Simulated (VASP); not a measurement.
These are PBE GGA, VASP's PBE PAW potentials (set 64) (plane waves; VASP) values and carry that method's errors.

VASP ran on this input.

**INCAR**
```
ENCUT = 400   ! plane-wave cut-off (eV)
LMAXMIX = 4   ! l cut-off of mixed one-centre charges
LWAVE = .FALSE.
ALGO = Normal   ! blocked Davidson
EDIFF = 1E-6   ! SCF stop (eV)
LCHARG = .FALSE.
NELM = 100
PREC = Accurate
GGA = PE
LREAL = .FALSE.   ! projection in real space or not
LASPH = .TRUE.   ! aspherical one-centre terms
SYSTEM = PbO2
ISMEAR = 0
SIGMA = 0.1   ! width (eV)
ISIF = 2   ! forces and stress, cell fixed
```

KPOINTS:
```
Automatic mesh
0
Gamma
5 5 7
0 0 0
```

POSCAR:
```
PbO2
1.0
  4.9600000000   0.0000000000   0.0000000000
  0.0000000000   4.9600000000   0.0000000000
  0.0000000000   0.0000000000   3.3900000000
Pb O
2 4
direct
  0.0000000000   0.0000000000   0.0000000000
  0.5000000000   0.5000000000   0.5000000000
  0.3070000000   0.3070000000   0.0000000000
  0.8070000000   0.1930000000   0.5000000000
  0.1930000000   0.8070000000   0.5000000000
  0.6930000000   0.6930000000   0.0000000000
```

POTCAR, in this order: Pb_d O (PBE.64 set). Program: vasp_std.

Output

OSZICAR:
```
       N       E                     dE             d eps       ncg     rms          rms(c)
DAV:   1     0.631545291110E+03    0.63155E+03   -0.22813E+04  1495   0.172E+03
DAV:   2     0.447255628324E+02   -0.58682E+03   -0.56695E+03  1649   0.503E+02
DAV:   3    -0.346149239533E+02   -0.79340E+02   -0.77951E+02  1947   0.214E+02
DAV:   4    -0.373594470717E+02   -0.27445E+01   -0.27374E+01  1772   0.444E+01
DAV:   5    -0.374755842917E+02   -0.11614E+00   -0.11612E+00  2096   0.845E+00    0.139E+01
DAV:   6    -0.317761969277E+02    0.56994E+01   -0.24526E+01  2293   0.573E+01    0.446E+00
DAV:   7    -0.318127170032E+02   -0.36520E-01   -0.16747E+00  1594   0.985E+00    0.279E+00
DAV:   8    -0.318054268445E+02    0.72902E-02   -0.45332E-01  2333   0.710E+00    0.117E+00
DAV:   9    -0.317760886703E+02    0.29338E-01   -0.12083E-01  2432   0.454E+00    0.125E-01
DAV:  10    -0.317775693262E+02   -0.14807E-02   -0.97746E-03  1699   0.585E-01    0.110E-01
DAV:  11    -0.317775577371E+02    0.11589E-04   -0.38563E-04  2343   0.212E-01    0.357E-02
DAV:  12    -0.317775472430E+02    0.10494E-04   -0.51091E-05  2274   0.679E-02    0.133E-02
DAV:  13    -0.317775430517E+02    0.41914E-05   -0.17578E-05  2004   0.539E-02    0.364E-03
DAV:  14    -0.317775439631E+02   -0.91145E-06   -0.26697E-06  1449   0.181E-02
   1 F= -.31777544E+02 E0= -.31777091E+02  d E =-.905063E-03
```

OUTCAR:
```
------------------------ aborting loop because EDIFF is reached ----------------------------------------
  FORCE on cell =-STRESS in cart. coord.  units (eV):
  Direction    XX          YY          ZZ          XY          YZ          ZX
  --------------------------------------------------------------------------------------
  Total        1.6650161      1.6650161      2.8680813     -0.0000000      0.0000000      0.0000000
  in kB       31.9864449     31.9864449     55.0984009     -0.0000000      0.0000000      0.0000000
  external PRESSURE =      39.6904302 kB  Pullay stress =       0.0000000 kB
  volume of cell :       83.40
      direct lattice vectors                 reciprocal lattice vectors
     4.960000000  0.000000000  0.000000000     0.201612903  0.000000000  0.000000000
     0.000000000  4.960000000  0.000000000     0.000000000  0.201612903  0.000000000
     0.000000000  0.000000000  3.390000000     0.000000000  0.000000000  0.294985251
 POSITION                                       TOTAL-FORCE (eV/Angst)
 -----------------------------------------------------------------------------------
      0.00000      0.00000      0.00000         0.000000      0.000000      0.000000
      2.48000      2.48000      1.69500         0.000000      0.000000      0.000000
      1.52272      1.52272      0.00000        -0.029622     -0.029622      0.000000
      4.00272      0.95728      1.69500        -0.029622      0.029622      0.000000
      0.95728      4.00272      1.69500         0.029622     -0.029622      0.000000
      3.43728      3.43728      0.00000         0.029622      0.029622     -0.000000
 -----------------------------------------------------------------------------------
    total drift:                                0.000000      0.000000     -0.000000
  FREE ENERGIE OF THE ION-ELECTRON SYSTEM (eV)
  ---------------------------------------------------
  free  energy   TOTEN  =       -31.7775439631 eV

  energy  without entropy=      -31.7766389004  energy(sigma->0) =      -31.77709143
```
(Selected blocks of OUTCAR.)

OUTCAR:
```
 val. band max:        4.3396330250   @ k =   0.0000   0.0000   0.1429

 cond. band min:       4.4744454128   @ k =   0.0000   0.0000   0.0000


 Fermi energy:         4.4449978310

 k-point     1 :       0.0000    0.0000    0.0000
  band No.  band energies     occupation
      1     -13.9681      2.00000
      2     -13.8440      2.00000
      3     -12.1648      2.00000
      4     -12.1648      2.00000
      5     -11.1554      2.00000
      6     -10.9414      2.00000
      7     -10.9015      2.00000
      8     -10.9015      2.00000
      9     -10.7223      2.00000
     10     -10.6049      2.00000
     11     -10.5643      2.00000
     12     -10.5317      2.00000
     13     -10.5317      2.00000
     14      -8.4052      2.00000
     15      -3.7025      2.00000
     16       1.0074      2.00000
     17       1.0606      2.00000
     18       1.0606      2.00000
     19       2.2964      2.00000
     20       2.6187      2.00000
     21       2.6271      2.00000
     22       3.7845      2.00000
     23       3.7845      2.00000
     24       3.8056      2.00000
     25       3.8082      2.00000
     26       3.8082      2.00000
     27       4.4744      0.67708
     28       8.8225      0.00000
     29      10.3676      0.00000
     30      10.3676      0.00000
     31      14.1588      0.00000

 k-point     2 :       0.2000    0.0000    0.0000
  band No.  band energies     occupation
      1     -13.8625      2.00000
      2     -13.7771      2.00000
      3     -12.4966      2.00000
      4     -12.3850      2.00000
      5     -10.8960      2.00000
      6     -10.8956      2.00000
      7     -10.8797      2.00000
      8     -10.8294      2.00000
      9     -10.7036      2.00000
     10     -10.5771      2.00000
     11     -10.5390      2.00000
     12     -10.5386      2.00000
     13     -10.4825      2.00000
     14      -8.5700      2.00000
     15      -3.4546      2.00000
     16       0.0433      2.00000
     17       1.1507      2.00000
...
```

At this cut-off the stress carries a Pulay error, which pulls relaxed volumes low. Unless said otherwise, spin-orbit coupling is left out, though it shifts the bands of the heavy elements here.

The structure is a typed PbO2 crystal (P4_2/mnm). The cell was not relaxed at this level.
